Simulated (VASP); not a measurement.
Here is the system:

```yaml
crystal:
  lattice:
    - [0.00000, 2.42465, 2.42465]
    - [2.42465, 0.00000, 2.42465]
    - [2.42465, 2.42465, 0.00000]
  atoms:
    - { symbol: Eu, position: [0.00000, 0.00000, 0.00000] }
    - { symbol: O, position: [0.50000, 0.50000, 0.50000] }
```

Method: MS2 meta-GGA, VASP's PBE PAW potentials (set 64) (plane waves; VASP). Run with 520 eV cut-off, 9×9×9 Γ-centred mesh, Gaussian smearing of 0.050 eV, potentials Eu_2 O.

The 4f electrons are frozen in the core of the lanthanide potential, so 4f levels, which can set the real gap, and their magnetism are missing.

**Question.** Give the stress tensor in GPa (positive for a compressed cell).

**Answer.** 
```
4.25  0.00  0.00
0.00  4.25  0.00
0.00  0.00  4.25
```
The pressure is its mean diagonal, 4.25 GPa.

The compound is EuO in the rock salt structure. This cell is one point of a volume scan, at 0.97 of the reference volume.
